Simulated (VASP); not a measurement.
Input:

```
CoTi
1.0
    2.92731     0.00000     0.00000
    0.00000     2.92731     0.00000
    0.00000     0.00000     2.92731
Ti Co
1 1
Direct
  0.00000   0.00000   0.00000
  0.50000   0.50000   0.50000
```

These are PBEsol GGA, VASP's PBE PAW potentials (set 64) (plane waves; VASP) values and carry that method's errors. Run with 480 eV cut-off, 16×16×16 Γ-centred mesh, first-order Methfessel-Paxton smearing of 0.10 eV, potentials Ti_sv Co.

Stress in GPa, positive for a compressed cell; the cube axes lie along x, y and z, and the ions stay on their sites.

```json
[
 {"strain": "none", "σxx": "0.55", "σyy": "0.55", "σzz": "0.55"},
 {"strain": "εzz = +0.5 %", "σxx": "-0.42", "σyy": "-0.42", "σzz": "-0.34"},
 {"strain": "εzz = -0.5 %", "σxx": "1.62", "σyy": "1.62", "σzz": "1.51"},
 {"strain": "εzz = +1.0 %", "σxx": "-1.36", "σyy": "-1.36", "σzz": "-1.31"},
 {"strain": "εzz = -1.0 %", "σxx": "2.67", "σyy": "2.67", "σzz": "2.49"},
 {"strain": "εzz = +1.5 %", "σxx": "-2.25", "σyy": "-2.25", "σzz": "-2.35"},
 {"strain": "εzz = -1.5 %", "σxx": "3.72", "σyy": "3.72", "σzz": "3.55"},
 {"strain": "εzz = +2.0 %", "σxx": "-3.06", "σyy": "-3.06", "σzz": "-3.47"},
 {"strain": "εzz = -2.0 %", "σxx": "4.72", "σyy": "4.72", "σzz": "4.71"}
]
```

**Question.** Fit C11 and C12 to these rows, and predict the stress for εzz = +3.0 %.

**Answer.** Least squares on Δσ_i = −C11 ε_i − C12 (ε_j + ε_k) over all components shown gives C11 = 200 GPa and C12 = 197 GPa, and so σxx, σyy, σzz = -5.36, -5.36, -5.44 GPa. The run gave -4.51, -4.51, -5.85 GPa; the difference holds the non-linear terms and numerical noise. The near equality of C11 and C12 depends on the range fitted: within ±1 % σzz changes less than σxx, so there C11 < C12 and at these settings the cubic cell is unstable to a tetragonal distortion. In a metal C11 − C12 is sensitive to the k-mesh and smearing, which were not varied here, so these are not converged elastic constants of TiCo.

Left out are shears, moved atoms, failed runs and, from the fit, strains over 2 %.

The compound is TiCo in the CsCl type structure. The run is not spin-polarised, so no magnetic state was tried. The electron count is odd and the run is not spin-polarised, which forces a metal.
